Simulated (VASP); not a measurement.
VASP runs on CdF2 (space group Fm-3m) share one base input (PBE GGA, plane waves, VASP's PBE PAW potentials (set 64)) and change the settings named in each case.

### INCAR
```
SYSTEM=CdF2
PREC=Accurate; ENCUT=400; LREAL=.FALSE.
LASPH=.TRUE.
EDIFF=1E-6; NELM=100; ALGO=Normal
LMAXMIX=4
ISMEAR=0; SIGMA=0.01
GGA=PE
ISIF=2
LWAVE=.FALSE.; LCHARG=.FALSE.
```

**KPOINTS**
```
Regular mesh
0
G
  7 7 7
0 0 0
```

**POSCAR**
```
CdF2
2.6918780
  0.0000000000   1.0000000000   1.0000000000
  1.0000000000   0.0000000000   1.0000000000
  1.0000000000   1.0000000000   0.0000000000
Cd F
1 2
Direct
  0.0000000000   0.0000000000   0.0000000000
  0.2500000000   0.2500000000   0.2500000000
  0.7500000000   0.7500000000   0.7500000000
```

POTCAR, in this order: Cd F (PBE.64 set). Program: vasp_std.

### Question
The input is changed, and against the base run the pressure falls by 10.86 GPa; the band gap decreases by 0.27 eV. What was changed between the two runs?
(A) KPOINTS 6×6×6 Γ-centred mesh
(B) GGA_COMPAT = .FALSE., LNONCOLLINEAR = .TRUE., LSORBIT = .TRUE., MAGMOM = 0.0 0.0 0.0 0.0 0.0 0.0 0.0 0.0 0.0, program vasp_ncl
(C) GGA removed, POTCAR Cd F (LDA.64 set)

### Answer
C, GGA removed, POTCAR Cd F (LDA.64 set)

At this cut-off the stress carries a Pulay error, which pulls relaxed volumes low.

The structure comes from a computed database's CdF2 entry; how it stands against other phases isn't given here. The cell was not relaxed at this level, and it may have been scaled.
